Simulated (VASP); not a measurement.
# B2Rh (Fd-3m) in VASP: a series of runs

One crystal, B2Rh, is run at these levels: PBE, LDA, TPSS+D2; tasks: relaxation of cell and atoms, relaxation of the atoms, electron localisation function.

All numbers are computed with VASP 6.6.1; they aren't measurements. Logs are shortened: lines on timing, memory, paths and dates and some standing lists are left out, and cuts for length are marked.

## (1) Starting point

The structure is cubic, space group Fd-3m (No. 227). Conventional cell: a = 6.234 Å, b = 6.234 Å, c = 6.234 Å, α = 90.00°, β = 90.00°, γ = 90.00°. Around B (site symmetry -3m) lie 6 B at 2.20 Å. Around Rh (site symmetry -43m) lie 12 B at 2.58 Å and 4 Rh at 2.70 Å.

The cell was built by a generator and needn't be a form met in nature.

## (2) Relaxation of cell and atoms, PBE

File INCAR:

```
ALGO = Fast
EDIFF = 1E-6
EDIFFG = -0.01
ENCUT = 600
GGA = PE
IBRION = 2
ISIF = 3
ISMEAR = 0
LASPH = True
LCHARG = False
LREAL = False
LWAVE = False
NELM = 80
NSW = 40
PREC = Accurate
SIGMA = 0.05
```

File KPOINTS:

```
k-points
0
Gamma
  7 7 7
```

File POSCAR:

```
B2Rh
1.0
    0.0000000000      3.1169279700      3.1169279700
    3.1169279700      0.0000000000      3.1169279700
    3.1169279700      3.1169279700      0.0000000000
B Rh
4 2
Direct
    0.6250000000      0.1250000000      0.6250000000
    0.6250000000      0.6250000000      0.1250000000
    0.1250000000      0.6250000000      0.6250000000
    0.6250000000      0.6250000000      0.6250000000
    0.2500000000      0.2500000000      0.2500000000
    0.0000000000      0.0000000000      0.0000000000
```

Potentials or basis: VASP PAW PBE potentials, release 64 (B, Rh_pv).

On the command line:

```
> cat potpaw_PBE.64/B/POTCAR potpaw_PBE.64/Rh_pv/POTCAR > POTCAR
> mpirun -np 1 vasp_std > vasp.out
```

OUTCAR:

```text
EDIFF = 1E-6
   EDIFFG = -0.01
   ENCUT = 600
   GGA = PE
   IBRION = 2
   ISIF = 3
   ISMEAR = 0
   LASPH = True
   LREAL = False
   NELM = 80
   NSW = 40
   PREC = Accurate

 ion  position               nearest neighbor table
   1  0.625  0.125  0.625-   5 2.58   5 2.58   6 2.58   6 2.58   5 2.58   6 2.58
   2  0.625  0.625  0.125-   5 2.58   5 2.58   6 2.58   6 2.58   5 2.58   6 2.58
   3  0.125  0.625  0.625-   5 2.58   5 2.58   6 2.58   6 2.58   5 2.58   6 2.58
   4  0.625  0.625  0.625-   5 2.58   5 2.58   5 2.58   6 2.58   6 2.58   6 2.58
   5  0.250  0.250  0.250-   1 2.58   3 2.58   4 2.58   2 2.58   3 2.58   4 2.58   1 2.58   2 2.58
                             4 2.58   1 2.58   2 2.58   3 2.58   6 2.70   6 2.70   6 2.70   6 2.70
   6  0.000  0.000  0.000-   1 2.58   2 2.58   4 2.58   2 2.58   3 2.58   4 2.58   1 2.58   3 2.58
                             4 2.58   1 2.58   2 2.58   3 2.58   5 2.70   5 2.70   5 2.70   5 2.70

  LATTYP: Found a face centered cubic cell.
 ALAT       =     6.2338559400

  Lattice vectors:

 A1 = (   0.0000000000,   3.1169279700,   3.1169279700)
 A2 = (   3.1169279700,   0.0000000000,   3.1169279700)
 A3 = (   3.1169279700,   3.1169279700,   0.0000000000)

Analysis of symmetry for initial positions (statically):
=====================================================================
 Subroutine PRICEL returns:
 Original cell was already a primitive cell.

 Routine SETGRP: Setting up the symmetry group for a
 face centered cubic supercell.

 Subroutine GETGRP returns: Found 48 space group operations
 (whereof 24 operations were pure point group operations)
 out of a pool of 48 trial point group operations.

The static configuration has the point symmetry T_d .
 The point group associated with its full space group is O_h .

Analysis of symmetry for dynamics (positions and initial velocities):
=====================================================================
 Subroutine PRICEL returns:
 Original cell was already a primitive cell.

 Routine SETGRP: Setting up the symmetry group for a
 face centered cubic supercell.

 Subroutine GETGRP returns: Found 48 space group operations
 (whereof 24 operations were pure point group operations)
 out of a pool of 48 trial point group operations.

The dynamic configuration has the point symmetry T_d .
 The point group associated with its full space group is O_h .

 Subroutine INISYM returns: Found 48 space group operations
 (whereof 24 operations are pure point group operations),
 and found     1 'primitive' translations

----------------------------------------------------------------------------------------

                                     Primitive cell

  volume of cell :      60.5634

[... 81 lines left out ...]
 SYSTEM =  unknown system
   PREC   = accura    normal or accurate (medium, high low for compatibility)
   ISTART =      0    job   : 0-new  1-cont  2-samecut
   ICHARG =      2    charge: 1-file 2-atom 10-const
   ISPIN  =      1    spin polarized calculation?
   LNONCOLLINEAR =      F non collinear calculations
   LSORBIT =      F    spin-orbit coupling
   LASPH  =      T    aspherical Exc in radial PAW
   ENCUT  =  600.0 eV  44.10 Ry    6.64 a.u.   8.80  8.80  8.80*2*pi/ulx,y,z
   NELM   =     80;   NELMIN=  2; NELMDL= -5     # of ELM steps
   EDIFF  = 0.1E-05   stopping-criterion for ELM
   LREAL  =      F    real-space projection
   EDIFFG = -.1E-01   stopping-criterion for IOM
   NSW    =     40    number of steps for IOM
   IBRION =      2    ionic relax: 0-MD 1-quasi-New 2-CG
   NFREE  =      1    steps in history (QN), initial steepest desc. (CG)
   ISIF   =      3    stress and relaxation
   ISYM   =      2    0-nonsym 1-usesym 2-fastsym
   POTIM  = 0.5000    time-step for ionic-motion
   TEBEG  =    0.0;   TEEND  =   0.0 temperature during run
   PSTRESS=    0.0 pullay stress
   NELECT =      42.0000    total number of electrons
   NUPDOWN=      -1.0000    fix difference up-down
   EMIN   =  10.00;   EMAX   =-10.00  energy-range for DOS
   EFERMI =   0.00;   METHOD = LEGACY
   ISMEAR =     0;   SIGMA  =   0.05  broadening in eV -4-tet -1-fermi 0-gaus
   EFERMI_NEDOS =   21; number of points for ismear=-14 and -15
   IALGO  =     68    algorithm
   IMIX   =      4    mixing-type and parameters
     AMIX     =   0.40;   BMIX     =  1.00
     AMIX_MAG =   1.60;   BMIX_MAG =  1.00
  volume/ion in A,a.u.               =      10.09        68.12
  Fermi-wavevector in a.u.,A,eV,Ry     =   1.449065  2.738336 28.569364  2.099789
  Thomas-Fermi vector in A             =   2.566834
   LORBIT       =      0    0 simple, 1 ext, 2 COOP (PROOUT), +10 PAW based schemes
   GGA     = PE    functional components
   LHFCALC =     F    Hartree Fock is set to
   AEXX    =    0.0000 exact exchange contribution
   IVDW    =     0    specifies the selected vdW correction
   LEPSILON=     F    determine dielectric tensor
   LRPA    =     F    only Hartree local field effects (RPA)
 conjugate gradient relaxation of ions
 non-spin polarized calculation
 RMM-DIIS sequential band-by-band and
 Gauss-broadening in eV      SIGMA  =   0.05
  energy-cutoff  :      600.00
  volume of cell :       60.56
 maximum number of plane-waves:      2085
   NGX = 17   NGY = 17   NGZ = 17

--------------------------------------- Ionic step        1  -------------------------------------------

 number of electron      42.0000006 magnetization

 Free energy of the ion-electron system (eV)
  ---------------------------------------------------
  ext. energy  EPLUGINS =         0.00000000
  ---------------------------------------------------
  free energy    TOTEN  =       -36.16702116 eV

  energy without entropy =      -36.16266668  energy(sigma->0) =      -36.16484392

 E-fermi :   9.4878     XC(G=0): -12.7183

 val. band max:        9.4615144824   @ k =   0.1429   0.0000   0.0000
 cond. band min:       9.4964507491   @ k =  -0.4286   0.4286   0.1429
 fundamental gap:      0.0349362667
 Fermi energy:         9.4878048620

 k-point     1 :       0.0000    0.0000    0.0000
  band No.  band energies     occupation
      1     -37.3295      2.00000
      2     -37.3295      2.00000
      3     -37.3295      2.00000
      4     -37.1298      2.00000
      5     -37.1298      2.00000
      6     -37.1298      2.00000
[... 788 lines left out ...]
--------------------------------------- Ionic step        7  -------------------------------------------

 number of electron      42.0000004 magnetization

 Free energy of the ion-electron system (eV)
  ---------------------------------------------------
  ext. energy  EPLUGINS =         0.00000000
  ---------------------------------------------------
  free energy    TOTEN  =       -37.29584586 eV

  energy without entropy =      -37.29032743  energy(sigma->0) =      -37.29308664

 E-fermi :  12.2308     XC(G=0): -13.5919

 val. band max:       12.1811743329   @ k =  -0.2857   0.4286   0.1429
 cond. band min:      12.2507854955   @ k =   0.1429   0.0000   0.0000
 fundamental gap:      0.0696111626
 Fermi energy:        12.2308388860

 k-point     1 :       0.0000    0.0000    0.0000
  band No.  band energies     occupation
      1     -35.3451      2.00000
      2     -35.3451      2.00000
      3     -35.3451      2.00000
      4     -34.9991      2.00000
      5     -34.9991      2.00000
      6     -34.9991      2.00000
[... 582 lines left out ...]
  FREE ENERGIE OF THE ION-ELECTRON SYSTEM (eV)
  ---------------------------------------------------
  free  energy   TOTEN  =       -37.2958458588 eV

  energy  without entropy=      -37.2903274252  energy(sigma->0) =      -37.29308664

 reached required accuracy - stopping structural energy minimisation
```

OSZICAR:

```text
N       E                     dE             d eps       ncg     rms          rms(c)
DAV:   1     0.411430171728E+03    0.41143E+03   -0.26248E+04  1016   0.192E+03
DAV:   2    -0.191997336348E+02   -0.43063E+03   -0.42562E+03  1051   0.508E+02
DAV:   3    -0.370172537379E+02   -0.17818E+02   -0.17469E+02  1299   0.936E+01
[... 84 lines left out ...]
RMM:   4    -0.372958608376E+02    0.22745E-04   -0.88740E-04  1008   0.144E-01    0.309E-02
RMM:   5    -0.372958409109E+02    0.19927E-04   -0.14237E-04  1053   0.591E-02    0.126E-02
RMM:   6    -0.372958482390E+02   -0.73281E-05   -0.22988E-05   982   0.274E-02    0.118E-02
RMM:   7    -0.372958456997E+02    0.25393E-05   -0.23000E-05   930   0.221E-02    0.253E-03
RMM:   8    -0.372958458588E+02   -0.15916E-06   -0.29595E-06   667   0.926E-03
   7 F= -.37295846E+02 E0= -.37293087E+02  d E =-.240844E-03
```

CONTCAR:

```text
B2Rh
   1.00000000000000
    -0.0000000000000000    2.9466795087371027    2.9466795087371027
     2.9466795087371027    0.0000000000000000    2.9466795087371027
     2.9466795087371027    2.9466795087371027    0.0000000000000000
  B               Rh
     4     2
Direct
     0.6250000000000000    0.1250000000000000    0.6250000000000000
     0.6250000000000000    0.6250000000000000    0.1250000000000000
     0.1250000000000000    0.6250000000000000    0.6250000000000000
     0.6250000000000000    0.6250000000000000    0.6250000000000000
     0.2500000000000000    0.2500000000000000    0.2500000000000000
     0.0000000000000000    0.0000000000000000    0.0000000000000000

  0.00000000E+00  0.00000000E+00  0.00000000E+00
  0.00000000E+00  0.00000000E+00  0.00000000E+00
  0.00000000E+00  0.00000000E+00  0.00000000E+00
  0.00000000E+00  0.00000000E+00  0.00000000E+00
  0.00000000E+00  0.00000000E+00  0.00000000E+00
  0.00000000E+00  0.00000000E+00  0.00000000E+00
```

Wall time 2.3 min (1 thread of AMD EPYC 9R45 (Zen 5), shared host); peak memory 0.2 GiB.

Results:

| Quantity | Value |
| --- | --- |
| Free energy | -37.2958 eV |
| Relaxed volume | 8.53 Å³/atom |
| Relaxed cell | a = 4.167 Å, b = 4.167 Å, c = 4.167 Å, α = 60.00°, β = 60.00°, γ = 60.00° |
| Space group after relaxing (to 0.05 Å) | Fd-3m (No. 227) |
| Energy gained by relaxing | 188.1 meV/atom |
| Ionic steps | 7 |
| Pressure after relaxing | 0.0 GPa |
| Band gap on the k mesh | none (metal or under the smearing width) |

The path:
```tsv
step	energy change (eV)	largest force (eV/Å)	pressure (GPa)	volume (Å³)
1	0.0000	0.0000	-33.05	60.56
2	0.0399	0.0000	60.71	44.09
3	-1.1278	0.0000	-1.28	51.41
4	-1.1288	0.0000	-0.31	51.23
5	-1.1286	0.0000	0.65	51.05
6	-1.1286	0.0000	-0.69	51.29
7	-1.1288	0.0000	-0.02	51.17
```

Final structure:
```cif
data_structure
_symmetry_space_group_name_H-M 'P 1'
_symmetry_Int_Tables_number 1
_cell_length_a 4.1672
_cell_length_b 4.1672
_cell_length_c 4.1672
_cell_angle_alpha 60.000
_cell_angle_beta 60.000
_cell_angle_gamma 60.000
_cell_volume 51.17
loop_
_atom_site_label
_atom_site_type_symbol
_atom_site_fract_x
_atom_site_fract_y
_atom_site_fract_z
_atom_site_occupancy
B1 B 0.62500 0.12500 0.62500 1
B2 B 0.62500 0.62500 0.12500 1
B3 B 0.12500 0.62500 0.62500 1
B4 B 0.62500 0.62500 0.62500 1
Rh1 Rh 0.25000 0.25000 0.25000 1
Rh2 Rh 0.00000 0.00000 0.00000 1
```

Levels at points of the mesh, in eV from the Fermi level:
```csv
k point,band 18,band 19,band 20,band 21,band 22,band 23,band 24,band 25
"(0.00, 0.00, 0.00)",-1.48,-0.23,-0.23,-0.23,1.38,1.38,1.38,1.61
```

Caveat: the volume moved by over 15 % at a fixed basis, so the end points are rough.

[end of part 1 of 2]
